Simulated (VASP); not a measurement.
Method: modified Becke-Johnson potential (mBJ) with spin-orbit coupling, VASP's PBE PAW potentials (set 64) (plane waves; VASP).

A VASP calculation is set up with these files.

### INCAR
```
SYSTEM = Zn4S4
PREC = Accurate
ENCUT = 400
EDIFF = 1E-6
NELM = 200
ALGO = Normal
LREAL = .FALSE.
LASPH = .TRUE.
ISMEAR = 0
SIGMA = 0.05
METAGGA = MBJ
LMIXTAU = .TRUE.
LMAXMIX = 4
LWAVE = .FALSE.
LCHARG = .FALSE.
ISIF = 0
LSORBIT = .TRUE.
MAGMOM = 0 0 0 0 0 0 0 0 0 0 0 0 0 0 0 0 0 0 0 0 0 0 0 0
GGA_COMPAT = .FALSE.
```

**POSCAR**
```
Zn4S4
1
    5.4402140954     0.0000000000     0.0000000000
    0.0000000000     5.4402140954     0.0000000000
    0.0000000000     0.0000000000     5.4402140954
Zn S
4 4
Direct
  0.0000000000   0.0000000000   0.0000000000
  0.5000000000   0.5000000000   0.0000000000
  0.5000000000   0.0000000000   0.5000000000
  0.0000000000   0.5000000000   0.5000000000
  0.2500000000   0.2500000000   0.2500000000
  0.7500000000   0.7500000000   0.2500000000
  0.7500000000   0.2500000000   0.7500000000
  0.2500000000   0.7500000000   0.7500000000
```

File KPOINTS:
```
kpoints
0
G
  4 4 4
```

POTCAR, in this order: Zn S (PBE.64 set). Program: vasp_ncl. Read from the step before: WAVECAR.

The run wrote:

### OSZICAR
```
       N       E                     dE             d eps       ncg     rms          rms(c)
DAV:   1     0.519680519452E+03    0.51968E+03   -0.57748E+00  2382   0.316E+01    0.109E+01
DAV:   2     0.518405400189E+03   -0.12751E+01   -0.10265E+01  2052   0.225E+01    0.374E+01
DAV:   3     0.517306776020E+03   -0.10986E+01   -0.13442E+00  1928   0.734E+00    0.436E+01
DAV:   4     0.517849345953E+03    0.54257E+00   -0.97303E-01  1948   0.436E+00    0.308E+01
DAV:   5     0.521792115981E+03    0.39428E+01   -0.10283E+00  1924   0.484E+00    0.141E+01
DAV:   6     0.522617252196E+03    0.82514E+00   -0.86121E-02  1984   0.173E+00    0.128E+01
DAV:   7     0.522170373984E+03   -0.44688E+00   -0.38065E-02  1956   0.996E-01    0.153E+01
DAV:   8     0.524295528260E+03    0.21252E+01   -0.40392E-01  2004   0.372E+00    0.600E+00
DAV:   9     0.524787817864E+03    0.49229E+00   -0.31999E-01  2004   0.496E+00    0.123E+00
DAV:  10     0.525089024887E+03    0.30121E+00   -0.20023E-02  2044   0.978E-01    0.130E+00
DAV:  11     0.525106704804E+03    0.17680E-01   -0.12248E-02  1996   0.475E-01    0.971E-01
DAV:  12     0.525270514781E+03    0.16381E+00   -0.31030E-03  2010   0.350E-01    0.103E+00
DAV:  13     0.525380036832E+03    0.10952E+00   -0.25980E-03  2090   0.221E-01    0.722E-01
DAV:  14     0.525529130491E+03    0.14909E+00   -0.18321E-03  2004   0.248E-01    0.298E-01
DAV:  15     0.525572532115E+03    0.43402E-01   -0.10200E-03  2054   0.239E-01    0.342E-01
DAV:  16     0.525551276497E+03   -0.21256E-01   -0.45222E-04  1978   0.136E-01    0.374E-01
DAV:  17     0.525572886901E+03    0.21610E-01   -0.42911E-05  1988   0.502E-02    0.170E-01
DAV:  18     0.525582469379E+03    0.95825E-02   -0.72636E-06  1912   0.180E-02    0.782E-02
DAV:  19     0.525587865055E+03    0.53957E-02   -0.33387E-06  1624   0.105E-02    0.274E-02
DAV:  20     0.525587074367E+03   -0.79069E-03   -0.14049E-06  1416   0.634E-03    0.209E-02
DAV:  21     0.525588880893E+03    0.18065E-02   -0.61312E-07  1170   0.805E-03    0.420E-03
DAV:  22     0.525587898050E+03   -0.98284E-03   -0.25509E-07  1072   0.509E-03    0.301E-03
DAV:  23     0.525588316540E+03    0.41849E-03   -0.51408E-08  1072   0.248E-03    0.679E-03
DAV:  24     0.525588047451E+03   -0.26909E-03   -0.16982E-08  1072   0.110E-03    0.463E-03
DAV:  25     0.525588092227E+03    0.44776E-04   -0.16973E-08  1072   0.147E-03    0.357E-03
DAV:  26     0.525587702086E+03   -0.39014E-03   -0.82790E-09  1072   0.842E-04    0.185E-04
DAV:  27     0.525587669706E+03   -0.32381E-04   -0.31006E-09  1072   0.413E-04    0.276E-04
DAV:  28     0.525587614062E+03   -0.55643E-04   -0.95471E-10  1066   0.308E-04    0.966E-05
DAV:  29     0.525587613458E+03   -0.60405E-06   -0.27730E-10  1054   0.140E-04
   1 F= 0.52558761E+03 E0= 0.52558761E+03  d E =-.156830E-15  mag=    -0.0000    -0.0000     0.0000
```

OUTCAR:
```
------------------------ aborting loop because EDIFF is reached ----------------------------------------
  volume of cell :      161.01
      direct lattice vectors                 reciprocal lattice vectors
     5.440214095  0.000000000  0.000000000     0.183816295  0.000000000  0.000000000
     0.000000000  5.440214095  0.000000000     0.000000000  0.183816295  0.000000000
     0.000000000  0.000000000  5.440214095     0.000000000  0.000000000  0.183816295
  FREE ENERGIE OF THE ION-ELECTRON SYSTEM (eV)
  ---------------------------------------------------
  free  energy   TOTEN  =       525.5876134584 eV

  energy  without entropy=      525.5876134584  energy(sigma->0) =      525.58761346

     CMBJ =    1.0000

     CMBJA=   -0.0120

     CMBJB=    1.0230

     CMBJE=    0.5000

    CMBJ =    1.2885

 Ion:    1  E_soc:     -0.0071407

 Ion:    2  E_soc:     -0.0071407

 Ion:    3  E_soc:     -0.0071407

 Ion:    4  E_soc:     -0.0071407

 Ion:    5  E_soc:     -0.0019846

 Ion:    6  E_soc:     -0.0019846

 Ion:    7  E_soc:     -0.0019846

 Ion:    8  E_soc:     -0.0019846
```
(Selected blocks of OUTCAR.)

**OUTCAR**
```
 val. band max:        2.1697631673   @ k =   0.0000   0.0000   0.0000

 cond. band min:       5.7913830459   @ k =   0.0000   0.0000   0.0000


 Fermi energy:         2.4406762695

 k-point     1 :       0.0000    0.0000    0.0000
  band No.  band energies     occupation
      1     -10.7295      1.00000
      2     -10.7295      1.00000
      3      -9.6936      1.00000
      4      -9.6936      1.00000
      5      -9.6936      1.00000
      6      -9.6936      1.00000
      7      -9.6936      1.00000
      8      -9.6936      1.00000
      9      -3.7264      1.00000
     10      -3.7264      1.00000
     11      -3.7264      1.00000
     12      -3.7264      1.00000
     13      -3.6060      1.00000
     14      -3.6060      1.00000
     15      -3.6060      1.00000
     16      -3.6060      1.00000
     17      -3.6060      1.00000
     18      -3.6060      1.00000
     19      -3.5140      1.00000
     20      -3.5140      1.00000
     21      -3.3060      1.00000
     22      -3.3060      1.00000
     23      -3.3060      1.00000
     24      -3.3060      1.00000
     25      -3.3060      1.00000
     26      -3.3060      1.00000
     27      -3.2886      1.00000
     28      -3.2886      1.00000
     29      -3.2886      1.00000
     30      -3.2886      1.00000
     31      -3.2886      1.00000
     32      -3.2886      1.00000
     33      -2.9980      1.00000
     34      -2.9980      1.00000
     35      -2.9980      1.00000
     36      -2.9980      1.00000
     37      -2.9919      1.00000
     38      -2.9919      1.00000
     39      -2.9919      1.00000
     40      -2.9919      1.00000
     41      -2.9919      1.00000
     42      -2.9919      1.00000
     43      -2.7666      1.00000
     44      -2.7666      1.00000
     45      -2.7666      1.00000
     46      -2.7666      1.00000
     47      -2.7666      1.00000
     48      -2.7666      1.00000
     49      -1.7550      1.00000
     50      -1.7550      1.00000
     51      -1.7550      1.00000
...
```

mBJ is a potential without an energy functional, so only the levels count.

The cell is a supercell. The cell's shape comes from a PBE relaxation.
